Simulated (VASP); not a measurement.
Given:

```yaml
crystal:
  lattice:
    - [2.86280, 0.00000, 0.00000]
    - [0.00000, 2.86280, 0.00000]
    - [0.00000, 0.00000, 2.86280]
  atoms:
    - { symbol: Al, position: [0.50000, 0.50000, 0.50000] }
    - { symbol: Ni, position: [0.00000, 0.00000, 0.00000] }
```

The numbers are results of PBEsol GGA, VASP's PBE PAW potentials (set 64) (plane waves; VASP), not measurements. Settings: 480 eV cut-off, 16×16×16 Γ-centred mesh, first-order Methfessel-Paxton smearing of 0.10 eV, potentials Al Ni.

Stress in GPa, positive for a compressed cell; the cube axes lie along x, y and z, and the ions stay on their sites.

| strain | σxx | σyy | σzz |
|---|---|---|---|
| none | 0.00 | 0.00 | 0.00 |
| εzz = +0.5 % | -0.70 | -0.70 | -1.15 |
| εzz = -0.5 % | 0.70 | 0.70 | 1.22 |
| εzz = +1.0 % | -1.40 | -1.40 | -2.23 |
| εzz = -1.0 % | 1.41 | 1.41 | 2.50 |
| εzz = +1.5 % | -2.08 | -2.08 | -3.26 |
| εzz = -1.5 % | 2.14 | 2.14 | 3.83 |
| εzz = +2.0 % | -2.73 | -2.73 | -4.27 |
| εzz = -2.0 % | 2.90 | 2.90 | 5.21 |

Q: Fit C11 and C12 to these rows, and predict the stress for εzz = +3.0 %.

A: Least squares on Δσ_i = −C11 ε_i − C12 (ε_j + ε_k) over all components shown gives C11 = 237 GPa and C12 = 141 GPa, and so σxx, σyy, σzz = -4.22, -4.22, -7.10 GPa. The run gave -4.00, -4.00, -6.18 GPa; the difference holds the non-linear terms and numerical noise.

Left out are shears, moved atoms, failed runs and, from the fit, strains over 2.5 %.

The compound is NiAl in the CsCl type structure. The run is not spin-polarised, so no magnetic state was tried. The electron count is odd and the run is not spin-polarised, which forces a metal.
